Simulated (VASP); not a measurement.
Here is the system:

```yaml
crystal:
  lattice:
    - [0.00000, 2.82680, 2.82680]
    - [2.82680, 0.00000, 2.82680]
    - [2.82680, 2.82680, 0.00000]
  atoms:
    - { symbol: Cu, position: [0.75000, 0.75000, 0.75000] }
    - { symbol: Cu, position: [0.25000, 0.25000, 0.25000] }
    - { symbol: Se, position: [0.00000, 0.00000, 0.00000] }
```

These are LDA (Ceperley-Alder, Perdew-Zunger) with spin-orbit coupling, VASP's LDA PAW potentials (set 64) (plane waves; VASP) values and carry that method's errors. Settings: 400 eV cut-off, 9×9×9 Γ-centred mesh, Gaussian smearing of 0.050 eV, potentials Cu Se.

Task: The job: Cu₂Se (space group Fm-3m), 3 atoms, LDA+SOC, static run, 400 eV, 9×9×9 Γ-centred mesh, plus bands along a high-symmetry path (six segments of 8 k-points each). Roughly how much core time does it take on a busy server core?

Result: About 4 core-minutes (one run on a shared machine, a rough figure). It had 35 irreducible k-points on the mesh, 36 bands, up to 1738 plane-wave coefficients per band (both spinor components) and 14 electronic steps.

The structure comes from a computed database's Cu2Se entry (Fm-3m); how it stands against other phases isn't given here. It was relaxed first, which changed the volume by -7 %.
